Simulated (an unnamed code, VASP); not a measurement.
## Cross-check of H89C3S3O52F9 between VASP and the unnamed code

Wanted: the spread between two codes on one cell, functional and k mesh. Of the first pair: The structure shown is the start of the unnamed-code relaxation below; VASP solves that cell, so the two are compared at the walk's first step.

Calculated with the unnamed code; plane waves, with VASP 6.6.1 beside it; PBE with D3(BJ).

### 1. Set-up

The cell holds 156 atoms: 52 O, 3 S, 3 C, 9 F and 89 H. Its edges and angles: a = 11.825 Å, b = 11.825 Å, c = 11.825 Å, α = 90.0°, β = 90.0°, γ = 90.0°. The cell carries charge +1.

### 2. The unnamed code: relaxation, PBE with D3(BJ)

The unnamed code runs on its default PAW (the set named soft_2) files.

The two programs are compared at the cell with which this relaxation starts, whose forces are those of its first step.

File input.yaml:

```yaml
crystal:
  lattice:
    - [11.82524, 0.0, 0.0]
    - [0.0, 11.82524, 0.0]
    - [0.0, 0.0, 11.82524]
  atoms:
    - { symbol: O, position: [0.78852, 0.29748, 0.51932] }
    - { symbol: S, position: [0.81838, 0.20393, 0.59664] }
    - { symbol: O, position: [0.80851, 0.2362, 0.71754] }
    - { symbol: O, position: [0.91919, 0.14101, 0.56745] }
    - { symbol: C, position: [0.697, 0.10402, 0.57671] }
    - { symbol: F, position: [0.59932, 0.15279, 0.60929] }
    - { symbol: F, position: [0.71323, 0.00986, 0.64119] }
    - { symbol: F, position: [0.68816, 0.07212, 0.46897] }
    - { symbol: O, position: [0.28422, 0.53417, 0.51563] }
    - { symbol: S, position: [0.22985, 0.43452, 0.56601] }
    - { symbol: O, position: [0.10633, 0.43269, 0.55881] }
    - { symbol: O, position: [0.27434, 0.40737, 0.68011] }
    - { symbol: C, position: [0.2766, 0.31117, 0.47766] }
    - { symbol: F, position: [0.2322, 0.21576, 0.51942] }
    - { symbol: F, position: [0.38995, 0.30336, 0.47926] }
    - { symbol: F, position: [0.24167, 0.32553, 0.37071] }
    - { symbol: O, position: [0.52395, 0.73716, 0.25656] }
    - { symbol: S, position: [0.43838, 0.81303, 0.20735] }
    - { symbol: O, position: [0.33616, 0.82873, 0.27484] }
    - { symbol: O, position: [0.41698, 0.7905, 0.08609] }
    - { symbol: C, position: [0.50771, 0.95706, 0.20658] }
    - { symbol: F, position: [0.49947, 0.00505, 0.30879] }
    - { symbol: F, position: [0.4567, 0.02421, 0.13018] }
    - { symbol: F, position: [0.61787, 0.9479, 0.17907] }
    - { symbol: O, position: [0.13456, 0.66709, 0.37828] }
    - { symbol: H, position: [0.18524, 0.62658, 0.42977] }
    - { symbol: H, position: [0.02384, 0.65855, 0.40602] }
    - { symbol: H, position: [0.15155, 0.63569, 0.29965] }
    - { symbol: O, position: [0.96496, 0.12763, 0.25008] }
    - { symbol: H, position: [0.95499, 0.04147, 0.23212] }
[... 120 atom lines left out ...]
    - { symbol: O, position: [0.7587, 0.12583, 0.0298] }
    - { symbol: H, position: [0.83012, 0.12761, 0.98723] }
    - { symbol: H, position: [0.7066, 0.08447, 0.9776] }
    - { symbol: O, position: [0.78856, 0.60209, 0.27688] }
    - { symbol: H, position: [0.81433, 0.61741, 0.1991] }
    - { symbol: H, position: [0.75791, 0.52424, 0.2705] }
total_charge: 1
kpoints:
  mp_grid: { grid: [1, 1, 1] }
hamiltonian:
  xc: pbe
  dispersion: d3bj
scf:
  occupations: { method: fermi_dirac, width: 0.01 }
  lower_state_search: "off"
output:
  forces: true
magnetization:
  spin_polarized: true
  initial_magnetization: 1
relax:
  f_tol: 0.05
  max_steps: 90
```

Launch:

```console
$ dft run input.yaml --threads 4 --pin off --max-ram 8192MiB --backend cpu --events-out ev --progress --plain --runs-dir out
```

Numbers of over 12 decimals in the logs are rounded to 6 here.

Log:

```text
Engine: dft, x86_64-unknown-linux-gnu
Pseudopotentials: kind: paw
Pseudopotential: O, paw, valence charge 6, recommended cutoff 420 eV (normal), O.paw
Pseudopotential: S, paw, valence charge 6, recommended cutoff 420 eV (normal), S.paw
Pseudopotential: C, paw, valence charge 4, recommended cutoff 420 eV (normal), C.paw
Pseudopotential: F, paw, valence charge 7, recommended cutoff 420 eV (normal), F.paw
Pseudopotential: H, paw, valence charge 1, recommended cutoff 420 eV (normal), H.paw
Functional definition: PBE
  parameter kappa = 0.804
  parameter beta = 0.066725
  exchange = pbe_x(kappa = kappa, mu = beta*pi^2/3)
  correlation = pbe_c(beta = beta)
Crystal: 156 atoms, lattice volume = 1653.598 Å³
Basis set: ecut = 420 eV, 32423 PW (Γ), exchange–correlation on 160×160×160 points (8 copies of the dense FFT grid, shifted against one another)
Bands: 403, of which v1, the nominal top of the filled ones, is band 247 counted from 1 (246 counted from 0)
Symmetry: 1 space group operations
Space group: P1 (ITA 1), of the structure as read, at distance tolerance 1.2e-4 Å
Magnetic group: BNS 1.1 (UNI 1), of the structure as read, at distance tolerance 1.2e-4 Å
k-points: 1
Non-local potential: O, projectors of the file, l = 0: 2, l = 1: 2, l = 2: 1
Non-local potential: S, projectors of the file, l = 0: 2, l = 1: 2, l = 2: 2
Non-local potential: C, projectors of the file, l = 0: 2, l = 1: 2, l = 2: 1
Non-local potential: F, projectors of the file, l = 0: 2, l = 1: 2, l = 2: 1
Non-local potential: H, projectors of the file, l = 0: 2, l = 1: 1
PAW form: soft (Blöchl's): semilocal exchange-correlation on the pseudo side does not see the compensation charge
PAW one-centre angular grid: O, 110 points (default); XC on 64 Gauss nodes
PAW one-centre angular grid: S, 110 points (default); XC on 64 Gauss nodes
PAW one-centre angular grid: C, 110 points (default); XC on 64 Gauss nodes
PAW one-centre angular grid: F, 110 points (default); XC on 64 Gauss nodes
PAW one-centre angular grid: H, 110 points (default); XC on 64 Gauss nodes
Starting moments: Σ|m| = 1 μB on 156 of 156 sites
Initial wavefunctions: pseudopotential atomic-orbital guess
Functional: x = pbe(κ = 0.804, μ = 0.219515), c = pbe(β = 0.066725)
SCF iter   1: F=—  HF=-41735.553770 eV  |F-HF|=—  |Δ(HF+E_count)|=         —  Δρ=6.17e-2 (↑6.12e-2 ↓6.17e-2)  dr2=2.18e2  dr2_m=1.40e-1  M=1.000 μB ∫|m|=1.046 μB  β_m=1.00  ethr=3.10e-3  ⟨swp⟩=6.0  Hψ=3742  notcnv=0  defer=24
preconditioner: auto → Resta (q_TF=auto, 2.230 Å⁻¹)  ε∞=2.1  [insulator: Δε(μ)=0.024 eV  Ē_g=19.496 eV  σ=0.010 eV  W_gap=0.53  n_scr=304 (ndim 8)  ℏωp=20.2 eV  f_vac=0.204  D(μ)=36.47/eV (n_scr^D=250)  ε∞_Penn≈2.1]
spin=Collinear: Resta preconditioning applied to the charge; magnetization (m = ρ↑ − ρ↓) channel mixes plain (no charge-response kernel on spin).
SCF iter   2: F=—  HF=-41681.262429 eV  |F-HF|=—  |Δ(HF+E_count)|=         —  Δρ=2.85e-2 (↑2.78e-2 ↓2.85e-2)  dr2=4.27e1  dr2_m=1.28e-1  M=0.136 μB ∫|m|=0.256 μB  β_m=0.30  ethr=3.10e-3  ⟨swp⟩=3.0  Hψ=1429  notcnv=0  defer=299
Mixer restart at iter 2: flushing history
preconditioner: auto → none  [metal: Δε(μ)=0.005 eV  Ē_g=18.372 eV  σ=0.010 eV  W_gap=0.14  n_scr=304 (ndim 8)  ℏωp=19.9 eV  f_vac=0.218  D(μ)=49.07/eV (n_scr^D=364)]
SCF iter   3: F=—  HF=-41673.542219 eV  |F-HF|=—  |Δ(HF+E_count)|=    7.72e0  Δρ=1.99e-2 (↑1.81e-2 ↓1.99e-2)  dr2=1.48e1  dr2_m=1.73e-1  M=0.567 μB ∫|m|=0.641 μB  β_m=0.30  ethr=3.10e-3  ⟨swp⟩=4.0  Hψ=1422  notcnv=0  defer=298
SCF iter   4: F=—  HF=-41672.497006 eV  |F-HF|=—  |Δ(HF+E_count)|=    1.05e0  Δρ=1.48e-2 (↑1.39e-2 ↓1.48e-2)  dr2=8.66e0  dr2_m=4.86e-2  M=0.029 μB ∫|m|=0.129 μB  β_m=0.30  ethr=3.01e-3  ⟨swp⟩=3.0  Hψ=1042  notcnv=0  defer=302
SCF iter   5: F=—  HF=-41672.319734 eV  |F-HF|=—  |Δ(HF+E_count)|=   1.77e-1  Δρ=1.25e-2 (↑9.21e-3 ↓1.25e-2)  dr2=6.99e0  dr2_m=1.31e-1  M=0.502 μB ∫|m|=0.575 μB  β_m=0.30  ethr=1.76e-3  ⟨swp⟩=4.0  Hψ=1921  notcnv=0  defer=304
SCF iter   6: F=—  HF=-41671.931445 eV  |F-HF|=—  |Δ(HF+E_count)|=   3.88e-1  Δρ=9.60e-3 (↑8.83e-3 ↓9.60e-3)  dr2=7.19e0  dr2_m=2.34e-2  M=0.016 μB ∫|m|=0.105 μB  β_m=0.30  ethr=1.42e-3  ⟨swp⟩=4.0  Hψ=987  notcnv=0  defer=304
SCF iter   7: F=—  HF=-41671.729345 eV  |F-HF|=—  |Δ(HF+E_count)|=   2.02e-1  Δρ=7.98e-3 (↑7.38e-3 ↓7.98e-3)  dr2=5.01e0  dr2_m=1.26e-2  M=0.033 μB ∫|m|=0.101 μB  β_m=0.30  ethr=1.42e-3  ⟨swp⟩=3.0  Hψ=1290  notcnv=0  defer=298
SCF iter   8: F=—  HF=-41671.837868 eV  |F-HF|=—  |Δ(HF+E_count)|=   1.09e-1  Δρ=7.13e-3 (↑5.81e-3 ↓7.13e-3)  dr2=3.72e0  dr2_m=1.53e-2  M=0.237 μB ∫|m|=0.281 μB  β_m=0.30  ethr=1.02e-3  ⟨swp⟩=3.0  Hψ=1004  notcnv=0  defer=298
SCF iter   9: F=—  HF=-41671.688664 eV  |F-HF|=—  |Δ(HF+E_count)|=   1.49e-1  Δρ=8.71e-3 (↑3.77e-3 ↓8.71e-3)  dr2=3.39e0  dr2_m=1.75e-1  M=0.799 μB ∫|m|=0.834 μB  β_m=0.30  ethr=7.55e-4  ⟨swp⟩=2.0  Hψ=1040  notcnv=0  defer=298
[...]
- { symbol: H, position: [0.249532, 0.526698, 0.180261] }
    - { symbol: H, position: [0.112912, 0.523128, 0.177826] }
    - { symbol: O, position: [0.863622, 0.921387, 0.843602] }
    - { symbol: H, position: [0.904539, 0.992715, 0.852268] }
    - { symbol: H, position: [0.915508, 0.868437, 0.803823] }
    - { symbol: O, position: [0.018817, 0.777621, 0.750122] }
    - { symbol: H, position: [0.000452982, 0.697319, 0.732550] }
    - { symbol: H, position: [0.035464, 0.818733, 0.677601] }
    - { symbol: O, position: [0.637719, 0.817103, 0.453130] }
    - { symbol: H, position: [0.604895, 0.785926, 0.383535] }
    - { symbol: H, position: [0.571858, 0.855565, 0.491469] }
    - { symbol: O, position: [0.516293, 0.401552, 0.727099] }
    - { symbol: H, position: [0.559736, 0.422305, 0.658784] }
    - { symbol: H, position: [0.437172, 0.408577, 0.703989] }
    - { symbol: O, position: [0.360788, 0.445895, 0.149872] }
    - { symbol: H, position: [0.405698, 0.487648, 0.091462] }
    - { symbol: H, position: [0.317988, 0.389441, 0.105065] }
    - { symbol: O, position: [0.685714, 0.391590, 0.244426] }
    - { symbol: H, position: [0.615199, 0.423331, 0.277480] }
    - { symbol: H, position: [0.663154, 0.372275, 0.165806] }
    - { symbol: O, position: [0.868938, 0.872603, 0.426813] }
    - { symbol: H, position: [0.887525, 0.893081, 0.347288] }
    - { symbol: H, position: [0.785793, 0.874657, 0.433380] }
    - { symbol: O, position: [0.601662, 0.825521, 0.943488] }
    - { symbol: H, position: [0.599606, 0.906190, 0.918646] }
    - { symbol: H, position: [0.535342, 0.815608, 0.992480] }
    - { symbol: O, position: [0.505375, 0.224691, 0.867379] }
    - { symbol: H, position: [0.522122, 0.283637, 0.809060] }
    - { symbol: H, position: [0.422931, 0.211556, 0.857648] }
    - { symbol: O, position: [0.061482, 0.916589, 0.580350] }
    - { symbol: H, position: [0.080489, 0.983520, 0.625305] }
    - { symbol: H, position: [0.994729, 0.936349, 0.535584] }
    - { symbol: O, position: [0.623384, 0.466478, 0.526659] }
    - { symbol: H, position: [0.679906, 0.406811, 0.513678] }
    - { symbol: H, position: [0.572350, 0.468401, 0.460387] }
    - { symbol: O, position: [0.625725, 0.037904, 0.875073] }
[...]
- { symbol: O, position: [0.376230, 0.712060, 0.664805] }
[...]
- { symbol: O, position: [0.982208, 0.552448, 0.727872] }
[...]
- { symbol: O, position: [0.288291, 0.592592, 0.842598] }
[...]
- { symbol: O, position: [0.586341, 0.688595, 0.762227] }
[...]
- { symbol: O, position: [0.815247, 0.829464, 0.039459] }
[...]
- { symbol: O, position: [0.499459, 0.496967, 0.329263] }
[...]
- { symbol: O, position: [0.872108, 0.609821, 0.050513] }
[...]
- { symbol: O, position: [0.087247, 0.528597, 0.925809] }
[...]
- { symbol: O, position: [0.467422, 0.572468, 0.992592] }
[...]
- { symbol: O, position: [0.776653, 0.470902, 0.736951] }
[...]
- { symbol: O, position: [0.922095, 0.663689, 0.429427] }
[...]
- { symbol: O, position: [0.950518, 0.145780, 0.882817] }
[...]
- { symbol: O, position: [0.167902, 0.844888, 0.901091] }
[...]
- { symbol: O, position: [0.693323, 0.516146, 0.941563] }
[...]
- { symbol: O, position: [0.139054, 0.048757, 0.779952] }
[...]
- { symbol: O, position: [0.990577, 0.448096, 0.165147] }
[...]
- { symbol: O, position: [0.955359, 0.405649, 0.379909] }
    - { symbol: H, position: [0.896201, 0.363301, 0.419576] }
    - { symbol: H, position: [0.015885, 0.415087, 0.435461] }
    - { symbol: O, position: [0.215246, 0.338649, 0.00351745] }
    - { symbol: H, position: [0.240233, 0.293964, 0.935895] }
    - { symbol: H, position: [0.172269, 0.403983, 0.973671] }
    - { symbol: O, position: [0.762333, 0.122731, 0.033491] }
    - { symbol: H, position: [0.833278, 0.126106, 0.990296] }
    - { symbol: H, position: [0.710167, 0.081596, 0.981059] }
    - { symbol: O, position: [0.786466, 0.599651, 0.274147] }
    - { symbol: H, position: [0.812874, 0.616234, 0.196653] }
    - { symbol: H, position: [0.756937, 0.521167, 0.267607] }
```

It took 10 min on 4 threads of Intel Xeon Platinum 8488C (Sapphire Rapids), shared host; peak memory 3.6 GiB.

### 3. VASP: single point, PBE with D3(BJ), start cell, pair 1

The same cell, functional, mesh and smearing now go to VASP, with its own data sets.

Lines of VASP's logs that name or quote its potential files are left out.

File INCAR:

```
SYSTEM = H89C3S3O52F9
PREC = Accurate
ENCUT = 520
EDIFF = 1E-06
NELM = 200
ISMEAR = -1
SIGMA = 0.01
LREAL = Auto
ALGO = Normal
GGA = PE
IVDW = 12
NELECT = 493
NBANDS = 368
ISPIN = 2
MAGMOM = 0.04 0.04 0.05 0 0 0 0.03 0.04 0.02 0.03 0 0 0.05 0 0 0 0.07 0 0 0 0.01 0 0 0 0 0 0.02 0 0 0 0.01 0 0 0 0 0 0 0 0.03 0 0 0 0 0 0 0 0 0 0.01 0 0 0 -0 -0 -0 -0 0 -0 -0 -0 -0 0 0 0 -0 -0 0 -0 -0 -0 -0 -0 -0 0 -0 -0 -0 -0 -0 -0 0 -0 0 0 -0 -0 -0 -0 -0 -0 -0 -0 -0 -0 0 -0 -0 -0 -0 -0 0 0 -0 -0 -0 -0 -0 0 -0 0 -0 0 -0 -0 -0 -0 -0 0 -0 -0 -0 -0 -0 -0 -0 0 -0 -0 -0 -0 0 -0 0 0 -0 -0 0 0 -0 0 0 -0 -0 0 -0 -0 -0 -0 -0 -0 -0 -0 -0 0 -0 -0
LORBIT = 11
LWAVE = .FALSE.
LCHARG = .FALSE.
ISIF = 2
LASPH = .TRUE.
GGA_COMPAT = .FALSE.
NCORE = 4
```

File POSCAR:

```
H89C3S3O52F9
1.0
   11.8252400000      0.0000000000      0.0000000000
    0.0000000000     11.8252400000      0.0000000000
    0.0000000000      0.0000000000     11.8252400000
O S C F H
52 3 3 9 89
Direct
    0.7885167658      0.2974823344      0.5193213838
    0.8085079034      0.2361981660      0.7175414622
    0.9191864182      0.1410119372      0.5674472569
    0.2842225612      0.5341709767      0.5156258985
    0.1063318799      0.4326931208      0.5588131826
    0.2743369268      0.4073659393      0.6801130463
    0.5239470827      0.7371605143      0.2565613890
    0.3361623104      0.8287273662      0.2748358596
    0.4169809661      0.7905040405      0.0860870477
    0.1345596368      0.6670900548      0.3782840771
    0.9649613877      0.1276337732      0.2500837192
    0.7064803759      0.6615425987      0.5922332232
    0.1395997037      0.8879566081      0.1399971586
    0.2761888976      0.2202661426      0.8268584824
    0.4372680808      0.8787897751      0.5164800038
    0.7607372028      0.1777722905      0.2585063813
    0.1685970010      0.5816626132      0.1793367407
    0.8648534829      0.9175881420      0.8481011802
    0.0200672460      0.7756206217      0.7569909786
    0.6418558947      0.8104613522      0.4491494464
    0.5109663736      0.4036535411      0.7299302171
    0.3609313638      0.4508322875      0.1544408401
    0.6825992538      0.3946727508      0.2436821578
    0.8751703982      0.8702740917      0.4342491146
    0.6013070348      0.8253785970      0.9428223021
    0.5017488017      0.2266592475      0.8676441239
    0.0639817881      0.9116516874      0.5860515305
    0.6253065477      0.4653605339      0.5295960167
    0.6208415220      0.0393818646      0.8726926473
    0.3738528774      0.7041210157      0.6622867697
[... 120 atom lines left out ...]
    0.2382108101      0.2951737132      0.9416468503
    0.1686900224      0.4032560861      0.9794980905
    0.8301226867      0.1276084037      0.9872273205
    0.7065987667      0.0844718585      0.9776038372
    0.8143259672      0.6174081879      0.1990995532
    0.7579127358      0.5242430598      0.2704976812
```

File KPOINTS:

```
Automatic mesh
0
Gamma
1 1 1
0 0 0
```

Potentials, in the order of the species: O, S, C, F and H (PBE family, release 64).

Launch:

```console
$ mpirun -np 16 vasp_gam
```

Log:

```text
[banner, memory and clock lines left out]
running   16 mpi-ranks, on    1 nodes
[...]
LDA part: xc-table for (Slater+PW92), standard interpolation
 POSCAR, INCAR and KPOINTS ok, starting setup
[...]
entering main loop
       N       E                     dE             d eps       ncg     rms          rms(c)
DAV:   1     0.413855494485E+04    0.41386E+04   -0.27867E+05  1552   0.127E+03
DAV:   2    -0.442699249201E+03   -0.45813E+04   -0.43945E+04  1800   0.323E+02
DAV:   3    -0.843871432183E+03   -0.40117E+03   -0.39803E+03  1824   0.990E+01
DAV:   4    -0.850592436568E+03   -0.67210E+01   -0.66954E+01  1848   0.140E+01
DAV:   5    -0.850724739396E+03   -0.13230E+00   -0.13217E+00  1856   0.183E+00BRMIX: very serious problems
 the old and the new charge density differ
 old charge density:   494.00000 new  493.00000
    0.829E+01
DAV:   6    -0.780440364694E+03    0.70284E+02   -0.23414E+02  1808   0.263E+01    0.415E+01
DAV:   7    -0.780719316808E+03   -0.27895E+00   -0.38286E+01  1896   0.919E+00    0.188E+01
DAV:   8    -0.779924198681E+03    0.79512E+00   -0.12319E+01  2104   0.599E+00    0.849E+00
DAV:   9    -0.780017683005E+03   -0.93484E-01   -0.11491E+01  2112   0.388E+00    0.643E+00
[...]
DAV:  63    -0.779469686701E+03   -0.13825E-06   -0.14904E-05  1240   0.380E-03    0.162E-02
DAV:  64    -0.779469688644E+03   -0.19429E-05   -0.27620E-06  1064   0.327E-03    0.169E-02
DAV:  65    -0.779469688137E+03    0.50701E-06   -0.13463E-06  1072   0.186E-03
   1 F= -.78566882E+03 E0= -.78565708E+03  d E =-.234822E-01  mag=    -0.0981
```

OUTCAR, selected parts (step 3):

```text
 magnetization (x)
# of ion       s       p       d       tot
------------------------------------------
    1       -0.001  -0.043   0.000  -0.043
    2       -0.000  -0.041   0.000  -0.041
    3       -0.001  -0.055   0.000  -0.055
    4       -0.000  -0.001   0.000  -0.001
    5       -0.000  -0.001   0.000  -0.002
    6       -0.000  -0.002   0.000  -0.002
[...]
154       -0.000  -0.000   0.000  -0.000
  155       -0.000   0.000   0.000  -0.000
  156       -0.000   0.000   0.000  -0.000
--------------------------------------------------
tot         -0.000  -0.086   0.000  -0.086
```

The run ends at a pressure of -0.37 GPa, with forces up to 0.43 eV/Å.

### 4. Side by side

Known differences besides the potentials themselves: VASP starts from the moments at which the unnamed code ended; the cutoff is 420 eV in the unnamed code and 520 eV in VASP (PREC = Accurate, projectors in real space). Total energies have different zeros and are not compared.

Forces on 8 of the 156 atoms, those with the largest forces and the largest differences (eV/Å; atoms numbered as in POSCAR):

```csv
atom,"unnamed code x, y, z","VASP x, y, z"
S53,"-0.488, -0.093, 0.098","-0.309, -0.021, 0.077"
S55,"0.210, 0.222, -0.187","0.121, 0.064, -0.174"
F61,"0.073, 0.077, 0.093","0.044, -0.042, -0.326"
F62,"-0.008, 0.020, 0.005","-0.178, -0.330, 0.170"
F63,"-0.024, 0.020, 0.012","0.391, -0.003, 0.026"
F64,"-0.017, 0.023, -0.006","-0.148, 0.084, -0.396"
F65,"-0.019, -0.066, -0.017","-0.056, 0.107, 0.372"
F67,"-0.065, -0.057, 0.011","0.331, -0.099, -0.090"
```

The forces differ by 88 meV/Å r.m.s., which is 93.9 % of the r.m.s. force of 0.094 eV/Å (both taken over all components). Moments aren't recorded for both runs of this pair, so they may hold unlike magnetic states. The cell carries a charge of +1 e against a uniform background, so its pressure also hangs on how the neutralising background is counted, and in a defect's cell a gap may be the spacing between its levels.

### 5. The unnamed code: relaxation, PBE with D3(BJ)

This run makes the geometry at which the two programs are then compared.

The structure compared here is the end of the unnamed-code relaxation.

This is the run of step 2 again, met here at its other cell.

(Part 1 of 2 ends here.)

[Lines on the potential files, build, host, timing and source positions are cut from VASP's logs without a mark.]

[Logs are printed without paths, hosts, clocks, repeated set-up lines and the standing remarks that a program may print on its own settings, such as how far it seeks lower states.]

[Hosts, paths, dates, database ids (printed as entryN), source tags and the programs' standing remarks are cut or masked in the printed files.]

[VASP runs that did not converge can be left out without a line of their own.]
